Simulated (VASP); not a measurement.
OSZICAR of a VASP run on PbI2 (1T layered):

OSZICAR:
```
       N       E                     dE             d eps       ncg     rms          rms(c)
DAV:   1     0.232677764651E+03    0.23268E+03   -0.11946E+04   864   0.137E+03
DAV:   2     0.112335788293E+02   -0.22144E+03   -0.21708E+03  1024   0.330E+02
DAV:   3    -0.880521318699E+01   -0.20039E+02   -0.19913E+02  1094   0.108E+02
DAV:   4    -0.948642483458E+01   -0.68121E+00   -0.68014E+00  1162   0.243E+01
DAV:   5    -0.949832875591E+01   -0.11904E-01   -0.11902E-01  1056   0.267E+00    0.372E+00
DAV:   6    -0.934372386589E+01    0.15460E+00   -0.39197E-01  1086   0.484E+00    0.244E+00
DAV:   7    -0.933734608516E+01    0.63778E-02   -0.15485E-01  1066   0.219E+00    0.936E-01
DAV:   8    -0.933734977353E+01   -0.36884E-05   -0.21000E-02   944   0.138E+00    0.216E-01
DAV:   9    -0.933742273639E+01   -0.72963E-04   -0.22118E-03   956   0.385E-01    0.871E-02
DAV:  10    -0.933747805257E+01   -0.55316E-04   -0.23995E-04   898   0.137E-01    0.238E-02
DAV:  11    -0.933748551461E+01   -0.74620E-05   -0.29729E-05  1060   0.346E-02    0.119E-02
DAV:  12    -0.933748542835E+01    0.86253E-07   -0.70927E-06   992   0.188E-02    0.272E-03
DAV:  13    -0.933748549331E+01   -0.64958E-07   -0.56487E-07   990   0.450E-03
   1 F= -.93374855E+01 E0= -.93374855E+01  d E =0.000000E+00
```

Which electronic solver shows in the log?

It is blocked Davidson (ALGO = Normal, or the opening steps of other solvers). The INCAR had ALGO = Normal.

Can the final energy be trusted as converged?

The run converged. It stopped with EDIFF = 1E-7, NELM = 100 (PBEsol GGA, plane waves, VASP's PBE PAW potentials (set 64)). Without a dispersion term in the relaxation, distances and binding between the weakly bound layers, chains or molecules are unreliable, and so is what depends on them.

The compound is PbI2 in the 1T layered structure. It was relaxed first.
